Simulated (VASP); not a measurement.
Data:

```xyz
2
Lattice="0.0000 2.9605 2.9605 2.9605 0.0000 2.9605 2.9605 2.9605 0.0000" Properties=species:S:1:pos:R:3 pbc="T T T"
Cd     0.0000     0.0000     0.0000
S      1.4803     1.4803     1.4803
```

Method: PBE GGA, VASP's PBE PAW potentials (set 64) (plane waves; VASP). Settings: 480 eV cut-off, 8×8×8 Γ-centred mesh, Gaussian smearing of 0.050 eV, potentials Cd S.

Each row applies one change to this cell, which was relaxed at other settings and keeps the small stress of the first row; at a fixed cut-off the stress holds a Pulay part, so it need not integrate to ΔE exactly. In the shear row the atoms keep their fractional coordinates and aren't relaxed, so its shear stress is the clamped-ion one, larger in size than with relaxed atoms. Stress is in GPa, positive when the cell is compressed; gaps are those on the k-mesh, and 0.00 means metallic.

```
change                                    ΔE (meV/atom)    σxx    σyy    σzz  largest shear component, with its sign (GPa)  gap (eV)
----------------------------------------  -------------  -----  -----  -----  --------------------------------------------  --------
none                                                0.0   0.42   0.42   0.42                                          0.00      1.05
isotropic strain of -3.0 %                            …      …      …      …                                             …         …
biaxial strain of +4.0 % in the yz plane           21.6  -2.69  -3.53  -3.53                                          0.00      0.80
isotropic strain of +4.0 %                            …      …      …      …                                             …         …
biaxial strain of +3.0 % in the xz plane           11.3  -2.67  -2.05  -2.67                                          0.00      0.86
uniaxial strain of +0.5 % along x                  -0.2   0.08   0.17   0.17                                          0.00      1.03
shear strain γ_yz = +1.0 %                          0.4   0.42   0.42   0.42                                         -0.47      1.04
uniaxial strain of -0.5 % along y                   0.5   0.66   0.76   0.66                                          0.00      1.05
```

Q: Complete the blanks.

A: 
- isotropic strain of -3.0 %, ΔE (meV/atom): 47.3
- isotropic strain of -3.0 %, σxx: 6.65
- isotropic strain of -3.0 %, σyy: 6.65
- isotropic strain of -3.0 %, σzz: 6.65
- isotropic strain of -3.0 %, largest shear component, with its sign (GPa): 0.00
- isotropic strain of -3.0 %, gap (eV): 1.25
- isotropic strain of +4.0 %, ΔE (meV/atom): 46.7
- isotropic strain of +4.0 %, σxx: -4.57
- isotropic strain of +4.0 %, σyy: -4.57
- isotropic strain of +4.0 %, σzz: -4.57
- isotropic strain of +4.0 %, largest shear component, with its sign (GPa): 0.00
- isotropic strain of +4.0 %, gap (eV): 0.78

Failed runs are left out, and for metals the shear rows, which the mesh's noise covers.

The compound is CdS in the zinc blende structure, a metastable form; wurtzite is the usual one.
